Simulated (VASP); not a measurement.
Calculation: revPBE GGA, VASP's PBE PAW potentials (set 64) (plane waves; VASP 6.6.1).

Input for VASP

INCAR:
```
SYSTEM = Sr
PREC = Accurate; ENCUT = 520; LREAL = F
LASPH = T
EDIFF = 1E-7; NELM = 100; ALGO = Normal
LMAXMIX = 4
ISMEAR = 1; SIGMA = 0.1
GGA = RE
ISIF = 2
LWAVE = F; LCHARG = F
```

### POSCAR
```
Sr
1
    0.0000000000     3.1298097928     3.1298097928
    3.1298097928     0.0000000000     3.1298097928
    3.1298097928     3.1298097928     0.0000000000
Sr
1
Direct
  0.0000000000   0.0000000000   0.0000000000
```

File KPOINTS:
```
Automatic mesh
0
Gamma
10 10 10
0 0 0
```

POTCAR, in this order: Sr_sv (PBE.64 set). Program: vasp_std.

What VASP printed:

**OSZICAR**
```
       N       E                     dE             d eps       ncg     rms          rms(c)
DAV:   1     0.377507519740E+02    0.37751E+02   -0.47693E+03   846   0.943E+02
DAV:   2     0.427121749753E+00   -0.37324E+02   -0.37063E+02   917   0.161E+02
DAV:   3    -0.138504462144E+01   -0.18122E+01   -0.18026E+01  1266   0.285E+01
DAV:   4    -0.145544813670E+01   -0.70404E-01   -0.70339E-01  1275   0.510E+00
DAV:   5    -0.145671102175E+01   -0.12629E-02   -0.12622E-02  1339   0.436E-01    0.103E+01
DAV:   6    -0.146477234985E+01   -0.80613E-02   -0.10177E-02  1092   0.134E+00    0.575E+00
DAV:   7    -0.147077907267E+01   -0.60067E-02   -0.18008E-02   927   0.179E+00    0.374E-01
DAV:   8    -0.147096542290E+01   -0.18635E-03   -0.21815E-03  1174   0.380E-01    0.154E-01
DAV:   9    -0.147100726579E+01   -0.41843E-04   -0.13450E-04  1134   0.111E-01    0.473E-02
DAV:  10    -0.147102705741E+01   -0.19792E-04   -0.25239E-05  1057   0.450E-02    0.327E-02
DAV:  11    -0.147102558753E+01    0.14699E-05   -0.21218E-06  1180   0.129E-02    0.192E-03
DAV:  12    -0.147102512762E+01    0.45991E-06   -0.23282E-07  1439   0.285E-03    0.234E-03
DAV:  13    -0.147102521652E+01   -0.88905E-07   -0.43906E-09   536   0.693E-04
   1 F= -.14710252E+01 E0= -.14702589E+01  d E =-.229894E-02
```

File OUTCAR:
```
------------------------ aborting loop because EDIFF is reached ----------------------------------------
  FORCE on cell =-STRESS in cart. coord.  units (eV):
  Direction    XX          YY          ZZ          XY          YZ          ZX
  --------------------------------------------------------------------------------------
  Total       -0.2332236     -0.2332236     -0.2332236      0.0000000      0.0000000      0.0000000
  in kB       -6.0939555     -6.0939555     -6.0939555      0.0000000      0.0000000      0.0000000
  external PRESSURE =      -6.0939555 kB  Pullay stress =       0.0000000 kB
  volume of cell :       61.32
      direct lattice vectors                 reciprocal lattice vectors
     0.000000000  3.129809793  3.129809793    -0.159754117  0.159754117  0.159754117
     3.129809793  0.000000000  3.129809793     0.159754117 -0.159754117  0.159754117
     3.129809793  3.129809793  0.000000000     0.159754117  0.159754117 -0.159754117
 POSITION                                       TOTAL-FORCE (eV/Angst)
 -----------------------------------------------------------------------------------
      0.00000      0.00000      0.00000         0.000000     -0.000000     -0.000000
 -----------------------------------------------------------------------------------
    total drift:                               -0.000000     -0.000000     -0.000000
  FREE ENERGIE OF THE ION-ELECTRON SYSTEM (eV)
  ---------------------------------------------------
  free  energy   TOTEN  =        -1.4710252165 eV

  energy  without entropy=       -1.4687262801  energy(sigma->0) =       -1.47025890
```
(Selected blocks of OUTCAR.)

The compound is Sr in the fcc structure. This cell is one point of a volume scan, at 1.06 of the reference volume.
